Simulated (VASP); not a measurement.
# Ti3Ga (Fm-3m) in VASP: notebook

Runs on Ti3Ga. Level: PBEsol. Tasks: single point, relaxation of cell and atoms.

Everything below comes from runs of VASP 6.6.1. Logs are shortened: lines on timing, memory, paths and dates and some standing lists are left out, and cuts for length are marked.

## (1) The cell of the first run

Symmetry: Fm-3m, No. 225, cubic system. Conventional cell: a = 6.309 Å, b = 6.309 Å, c = 6.309 Å, α = 90.00°, β = 90.00°, γ = 90.00°. Ga (site symmetry m-3m) has 14 Ti at 2.73 to 3.15 Å within 3.6 Å. Ti (site symmetry m-3m) has 8 Ti at 2.73 Å and 6 Ga at 3.15 Å within 3.6 Å. Within 3.6 Å of Ti (site symmetry -43m) lie 4 Ga at 2.73 Å and 10 Ti at 2.73 to 3.15 Å.

## (2) Single point, PBEsol

INCAR reads:

```
SYSTEM = Ti3Ga
ALGO     = Normal         ! electronic algorithm
EDIFF    = 1E-6           ! SCF threshold, eV
ENCUT    = 500            ! plane-wave cutoff, eV
GGA      = PS             ! functional
GGA_COMPAT= .FALSE.      
ISIF     = 2              ! what is computed and relaxed
ISMEAR   = -1             ! smearing method
LASPH    = .TRUE.         ! aspherical terms in the spheres
LCHARG   = .TRUE.         ! write CHGCAR
LELF     = .TRUE.         ! ELF
LREAL    = .FALSE.        ! projectors in reciprocal space
LVHAR    = .TRUE.       
LWAVE    = .FALSE.        ! write WAVECAR
NBANDS   = 32             ! bands
NELM     = 120            ! most SCF steps
PREC     = Accurate       ! precision mode
SIGMA    = 0.05           ! smearing width, eV
```

KPOINTS reads:

```
k-points
0
G
  6 6 6
  0 0 0
```

POSCAR reads:

```
Ti3Ga
1.0
    0.0000000000      3.1542729580      3.1542729580
    3.1542729580      0.0000000000      3.1542729580
    3.1542729580      3.1542729580      0.0000000000
Ga Ti
1 3
Direct
    0.0000000000      0.0000000000      0.0000000000
    0.5000000000      0.5000000000      0.5000000000
    0.2500000000      0.2500000000      0.2500000000
    0.7500000000      0.7500000000      0.7500000000
```

Potentials or basis: VASP PAW PBE potentials, release 64 (Ga_d, Ti_sv).

On the command line:

```sh
$ cat potpaw_PBE.64/Ga_d/POTCAR potpaw_PBE.64/Ti_sv/POTCAR > POTCAR
$ mpirun -np 1 vasp_std > vasp.out
```

OUTCAR:

```text
SYSTEM = Ti3Ga
   EDIFF = 1E-6
   ENCUT = 500
   GGA = PS
   ISIF = 2
   ISMEAR = -1
   LASPH = .TRUE.
   LREAL = .FALSE.
   NELM = 120
   PREC = Accurate

 ion  position               nearest neighbor table
   1  0.000  0.000  0.000-   4 2.73   4 2.73   4 2.73   3 2.73   4 2.73   3 2.73   3 2.73   3 2.73

   2  0.500  0.500  0.500-   3 2.73   3 2.73   3 2.73   3 2.73   4 2.73   4 2.73   4 2.73   4 2.73

   3  0.250  0.250  0.250-   1 2.73   1 2.73   1 2.73   1 2.73   2 2.73   2 2.73   2 2.73   2 2.73

   4  0.750  0.750  0.750-   2 2.73   2 2.73   2 2.73   1 2.73   2 2.73   1 2.73   1 2.73   1 2.73

  LATTYP: Found a face centered cubic cell.
 ALAT       =     6.3085459160

  Lattice vectors:

 A1 = (   0.0000000000,   3.1542729580,   3.1542729580)
 A2 = (   3.1542729580,   0.0000000000,   3.1542729580)
 A3 = (   3.1542729580,   3.1542729580,   0.0000000000)

Analysis of symmetry for initial positions (statically):
=====================================================================
 Subroutine PRICEL returns:
 Original cell was already a primitive cell.

 Routine SETGRP: Setting up the symmetry group for a
 face centered cubic supercell.

 Subroutine GETGRP returns: Found 48 space group operations
 (whereof 48 operations were pure point group operations)
 out of a pool of 48 trial point group operations.

The static configuration has the point symmetry O_h .

Analysis of symmetry for dynamics (positions and initial velocities):
=====================================================================
 Subroutine PRICEL returns:
 Original cell was already a primitive cell.

 Routine SETGRP: Setting up the symmetry group for a
 face centered cubic supercell.

 Subroutine GETGRP returns: Found 48 space group operations
 (whereof 48 operations were pure point group operations)
 out of a pool of 48 trial point group operations.

The dynamic configuration has the point symmetry O_h .

 Subroutine INISYM returns: Found 48 space group operations
 (whereof 48 operations are pure point group operations),
 and found     1 'primitive' translations

----------------------------------------------------------------------------------------

                                     Primitive cell

  volume of cell :      62.7665

  direct lattice vectors                    reciprocal lattice vectors
     0.000000000  3.154272958  3.154272958    -0.158515134  0.158515134  0.158515134
     3.154272958  0.000000000  3.154272958     0.158515134 -0.158515134  0.158515134
     3.154272958  3.154272958  0.000000000     0.158515134  0.158515134 -0.158515134

  length of vectors
     4.460815597  4.460815597  4.460815597     0.274556266  0.274556266  0.274556266

  position of ions in fractional coordinates (direct lattice)
     0.000000000  0.000000000  0.000000000
     0.500000000  0.500000000  0.500000000
     0.250000000  0.250000000  0.250000000
     0.750000000  0.750000000  0.750000000

  ion indices of the primitive-cell ions
   primitive index   ion index
                 1           1
                 2           2
                 3           3
                 4           4

----------------------------------------------------------------------------------------

 KPOINTS: k-points

Automatic generation of k-mesh.
 Grid dimensions read from file:
 generate k-points for:    6    6    6

 Generating k-lattice:

  Cartesian coordinates                     Fractional coordinates (reciprocal lattice)
    -0.026419189  0.026419189  0.026419189     0.166666667  0.000000000  0.000000000
     0.026419189 -0.026419189  0.026419189     0.000000000  0.166666667  0.000000000
     0.026419189  0.026419189 -0.026419189     0.000000000  0.000000000  0.166666667

  Length of vectors
     0.045759378  0.045759378  0.045759378

  Shift w.r.t. Gamma in fractional coordinates (k-lattice)
     0.000000000  0.000000000  0.000000000

 Subroutine IBZKPT returns following result:
 ===========================================

 Found     16 irreducible k-points:

 Following reciprocal coordinates:
            Coordinates               Weight
  0.000000  0.000000  0.000000      1.000000
  0.166667  0.000000  0.000000      8.000000
  0.333333  0.000000  0.000000      8.000000
  0.500000  0.000000  0.000000      4.000000
  0.166667  0.166667  0.000000      6.000000
  0.333333  0.166667  0.000000     24.000000
[... 8 lines left out ...]
 -0.333333  0.333333  0.166667     24.000000
 -0.333333  0.500000  0.166667     12.000000
   k-points           NKPTS =     16   k-points in BZ     NKDIM =     16   number of bands    NBANDS=     32
   number of dos      NEDOS =    301   number of ions     NIONS =      4
   total plane-waves  NPLWV =  46656
   dimension x,y,z NGX =    36 NGY =   36 NGZ =   36
   dimension x,y,z NGXF=    72 NGYF=   72 NGZF=   72
   ions per type =               1   3
   NGX,Y,Z   is equivalent  to a cutoff of  13.42, 13.42, 13.42 a.u.
   NGXF,Y,Z  is equivalent  to a cutoff of  26.83, 26.83, 26.83 a.u.
 SYSTEM =  Ti3Ga
   PREC   = accura    normal or accurate (medium, high low for compatibility)
   ISTART =      0    job   : 0-new  1-cont  2-samecut
   ICHARG =      2    charge: 1-file 2-atom 10-const
   ISPIN  =      1    spin polarized calculation?
   LNONCOLLINEAR =      F non collinear calculations
   LSORBIT =      F    spin-orbit coupling
   LASPH  =      T    aspherical Exc in radial PAW
   ENCUT  =  500.0 eV  36.75 Ry    6.06 a.u.   8.13  8.13  8.13*2*pi/ulx,y,z
   NELM   =    120;   NELMIN=  2; NELMDL= -5     # of ELM steps
   EDIFF  = 0.1E-05   stopping-criterion for ELM
   LREAL  =      F    real-space projection
   EDIFFG = 0.1E-04   stopping-criterion for IOM
   NSW    =      0    number of steps for IOM
   IBRION =     -1    ionic relax: 0-MD 1-quasi-New 2-CG
   NFREE  =      0    steps in history (QN), initial steepest desc. (CG)
   ISIF   =      2    stress and relaxation
   ISYM   =      2    0-nonsym 1-usesym 2-fastsym
   POTIM  = 0.5000    time-step for ionic-motion
   TEBEG  =    0.0;   TEEND  =   0.0 temperature during run
   PSTRESS=    0.0 pullay stress
   NELECT =      49.0000    total number of electrons
   NUPDOWN=      -1.0000    fix difference up-down
   EMIN   =  10.00;   EMAX   =-10.00  energy-range for DOS
   EFERMI =   0.00;   METHOD = LEGACY
   ISMEAR =    -1;   SIGMA  =   0.05  broadening in eV -4-tet -1-fermi 0-gaus
   EFERMI_NEDOS =   21; number of points for ismear=-14 and -15
   IALGO  =     38    algorithm
   IMIX   =      4    mixing-type and parameters
     AMIX     =   0.40;   BMIX     =  1.00
     AMIX_MAG =   1.60;   BMIX_MAG =  1.00
  volume/ion in A,a.u.               =      15.69       105.89
  Fermi-wavevector in a.u.,A,eV,Ry     =   1.507408  2.848589 30.916246  2.272280
  Thomas-Fermi vector in A             =   2.617998
   LORBIT       =      0    0 simple, 1 ext, 2 COOP (PROOUT), +10 PAW based schemes
   GGA     = PS    functional components
   LHFCALC =     F    Hartree Fock is set to
   AEXX    =    0.0000 exact exchange contribution
   IVDW    =     0    specifies the selected vdW correction
   LEPSILON=     F    determine dielectric tensor
   LRPA    =     F    only Hartree local field effects (RPA)
 non-spin polarized calculation
  energy-cutoff  :      500.00
  volume of cell :       62.77
 maximum number of plane-waves:      1639
 NGX is ok and might be reduce to    36
   NGX = 17   NGY = 17   NGZ = 17

 number of electron      49.0000000 magnetization

 Free energy of the ion-electron system (eV)
  ---------------------------------------------------
  ext. energy  EPLUGINS =         0.00000000
  ---------------------------------------------------
  free energy    TOTEN  =       -29.23286992 eV

  energy without entropy =      -29.17387491  energy(sigma->0) =      -29.20337242

 E-fermi :   8.5400     XC(G=0): -12.1260

 val. band max:        8.5226756224   @ k =   0.1667   0.0000   0.0000
 cond. band min:       8.5446814814   @ k =   0.5000   0.3333   0.0000
 fundamental gap:      0.0220058590
 Fermi energy:         8.5400046356

 k-point     1 :       0.0000    0.0000    0.0000
  band No.  band energies     occupation
      1     -47.7745      2.00000
      2     -47.6882      2.00000
      3     -47.3582      2.00000
      4     -24.1729      2.00000
      5     -24.1729      2.00000
      6     -24.1729      2.00000
[... 24 lines left out ...]
     31      11.6584      0.00000
     32      11.8936      0.00000

 k-point     2 :       0.1667    0.0000    0.0000
  band No.  band energies     occupation
      1     -47.7650      2.00000
      2     -47.6913      2.00000
      3     -47.3646      2.00000
      4     -24.2407      2.00000
      5     -24.2159      2.00000
      6     -24.2159      2.00000
[... 24 lines left out ...]
     31      11.5910      0.00000
     32      11.8373      0.00000

 k-point     3 :       0.3333    0.0000    0.0000
  band No.  band energies     occupation
      1     -47.7424      2.00000
      2     -47.7007      2.00000
      3     -47.3784      2.00000
      4     -24.2525      2.00000
      5     -24.2525      2.00000
      6     -24.2495      2.00000
[... 24 lines left out ...]
     31      11.5195      0.00000
     32      11.6484      0.00000

 k-point     4 :       0.5000    0.0000    0.0000
  band No.  band energies     occupation
      1     -47.7232      2.00000
      2     -47.7126      2.00000
      3     -47.3857      2.00000
      4     -24.2664      2.00000
      5     -24.2664      2.00000
      6     -24.2256      2.00000
[... 374 lines left out ...]
     31      11.4222      0.00000
     32      11.6618      0.00000

 k-point    15 :      -0.3333    0.3333    0.1667
  band No.  band energies     occupation
      1     -47.7152      2.00000
      2     -47.7125      2.00000
      3     -47.3941      2.00000
      4     -24.3634      2.00000
      5     -24.2551      2.00000
      6     -24.2350      2.00000
[... 24 lines left out ...]
     31      11.1619      0.00000
     32      11.4528      0.00000

 k-point    16 :      -0.3333    0.5000    0.1667
  band No.  band energies     occupation
      1     -47.7166      2.00000
      2     -47.7083      2.00000
      3     -47.3970      2.00000
      4     -24.3864      2.00000
      5     -24.3087      2.00000
      6     -24.2044      2.00000
[... 24 lines left out ...]
     31      11.1713      0.00000
     32      11.2417      0.00000

------------------------ aborting loop because EDIFF is reached ----------------------------------------

  FORCE on cell =-STRESS in cart. coord.  units (eV):
  Direction    XX          YY          ZZ          XY          YZ          ZX
  --------------------------------------------------------------------------------------
  -------------------------------------------------------------------------------------
  Total       -0.0362762     -0.0362762     -0.0362762      0.0000000     -0.0000000      0.0000000
  in kB       -0.9259870     -0.9259870     -0.9259870      0.0000000     -0.0000000      0.0000000
  external PRESSURE =      -0.9259870 kB  Pullay stress =       0.0000000 kB

 VOLUME and BASIS-vectors are now :
 -----------------------------------------------------------------------------
  energy-cutoff  :      500.00
  volume of cell :       62.77
      direct lattice vectors                 reciprocal lattice vectors
     0.000000000  3.154272958  3.154272958    -0.158515134  0.158515134  0.158515134
     3.154272958  0.000000000  3.154272958     0.158515134 -0.158515134  0.158515134
     3.154272958  3.154272958  0.000000000     0.158515134  0.158515134 -0.158515134

 POSITION                                       TOTAL-FORCE (eV/Angst)
 -----------------------------------------------------------------------------------
      0.00000      0.00000      0.00000        -0.000000     -0.000000     -0.000000
      3.15427      3.15427      3.15427        -0.000000     -0.000000     -0.000000
      1.57714      1.57714      1.57714         0.000000      0.000000      0.000000
      4.73141      4.73141      4.73141        -0.000000     -0.000000     -0.000000
 -----------------------------------------------------------------------------------
    total drift:                                0.000000      0.000000      0.000000

  FREE ENERGIE OF THE ION-ELECTRON SYSTEM (eV)
  ---------------------------------------------------
  free  energy   TOTEN  =       -29.2328699238 eV

  energy  without entropy=      -29.1738749083  energy(sigma->0) =      -29.20337242
```

Run time: 46 s. Hardware: 1 thread of AMD EPYC 7R43 (Zen 3), shared host; peak memory 0.18 GiB.

What came out:

| Property | Result |
| --- | --- |
| Free energy | -29.2329 eV |
| Pressure | -0.1 GPa |
| Band gap on the k mesh | zero (an odd number of electrons rules out a gap without spin polarisation) |

Caveat: the PAW data sets were made with another functional, which shifts forces and pressure a little.

## (3) Relaxation of cell and atoms, PBEsol

This run uses another cell than the first one, of 16.38 Å³/atom.

INCAR reads:

```
PREC     = Accurate       # precision mode
ENCUT    = 500            # plane-wave cutoff, eV
EDIFF    = 1E-7           # SCF threshold, eV
ISMEAR   = -1             # smearing method
SIGMA    = 0.05           # smearing width, eV
LREAL    = F              # projectors in reciprocal space
LASPH    = T              # aspherical terms in the spheres
NELM     = 120            # most SCF steps
ALGO     = Normal         # electronic algorithm
ISIF     = 3              # what is computed and relaxed
LWAVE    = F              # write WAVECAR
LCHARG   = F              # write CHGCAR
GGA      = PS             # functional
IBRION   = 2              # ionic algorithm
NSW      = 80             # ionic steps
EDIFFG   = -0.03          # ionic threshold
GGA_COMPAT= F            
NELMIN   = 4
```

KPOINTS reads:

```
Automatic mesh
0
Gamma
  6 6 6
```

POSCAR reads:

```
Ti3Ga
1.0
    0.0000000000      3.2000000000      3.2000000000
    3.2000000000      0.0000000000      3.2000000000
    3.2000000000      3.2000000000      0.0000000000
Ga Ti
1 3
Direct
    0.0000000000      0.0000000000      0.0000000000
    0.5000000000      0.5000000000      0.5000000000
    0.2500000000      0.2500000000      0.2500000000
    0.7500000000      0.7500000000      0.7500000000
```

Potentials or basis: VASP PAW PBE potentials, release 64 (Ga_d, Ti_sv).

On the command line:

```sh
$ cat potpaw_PBE.64/Ga_d/POTCAR potpaw_PBE.64/Ti_sv/POTCAR > POTCAR
$ mpirun -np 1 vasp_std > vasp.out
```

It took 2.2 min on 1 thread of AMD EPYC 7R43 (Zen 3), shared host; peak memory 0.18 GiB.

Results (log left out):

| Quantity | Value |
| --- | --- |
| Free energy | -29.2342 eV |
| Relaxed volume | 15.68 Å³/atom |
| Relaxed cell | a = 4.460 Å, b = 4.460 Å, c = 4.460 Å, α = 60.00°, β = 60.00°, γ = 60.00° |
| Space group after relaxing (to 0.1 Å) | Fm-3m (No. 225) |
| Energy gained by relaxing | 11.4 meV/atom |
| Ionic steps | 3 |
| Pressure after relaxing | 0.0 GPa |
| Band gap on the k mesh | zero (an odd number of electrons rules out a gap without spin polarisation) |

The path:
| step | energy change (eV) | largest force (eV/Å) | pressure (GPa) | volume (Å³) |
| --- | --- | --- | --- | --- |
| 1 | 0.0000 | 0.0000 | -5.02 | 65.54 |
| 2 | -0.0213 | 0.0000 | 4.15 | 60.78 |
| 3 | -0.0458 | 0.0000 | -0.02 | 62.73 |

Final structure:
```cif
data_structure
_symmetry_space_group_name_H-M 'P 1'
_symmetry_Int_Tables_number 1
_cell_length_a 4.4599
_cell_length_b 4.4599
_cell_length_c 4.4599
_cell_angle_alpha 60.000
_cell_angle_beta 60.000
_cell_angle_gamma 60.000
_cell_volume 62.73
loop_
_atom_site_label
_atom_site_type_symbol
_atom_site_fract_x
_atom_site_fract_y
_atom_site_fract_z
_atom_site_occupancy
Ga1 Ga 0.00000 0.00000 0.00000 1
Ti1 Ti 0.50000 0.50000 0.50000 1
Ti2 Ti 0.25000 0.25000 0.25000 1
Ti3 Ti 0.75000 0.75000 0.75000 1
```

Levels at points of the mesh, in eV from the Fermi level:
```
           k point  band 20  band 21  band 22  band 23  band 24  band 25  band 26  band 27  band 28  band 29
(0.00, 0.00, 0.00)    -1.99    -1.99    -1.68    -1.68     0.06     0.06     0.06     2.61     2.61     2.61
(0.50, 0.00, 0.00)    -2.17    -2.17    -0.47    -0.41    -0.41     0.08     0.08     1.04     1.17     1.17
(0.50, 0.50, 0.00)    -1.90    -1.86    -0.80    -0.80    -0.25    -0.13    -0.13     1.25     1.25     1.29
```

Caveat: the PAW data sets were made with another functional, which shifts forces and pressure a little.

The gap in the log of VASP goes by the Fermi energy; the results here count the filled bands.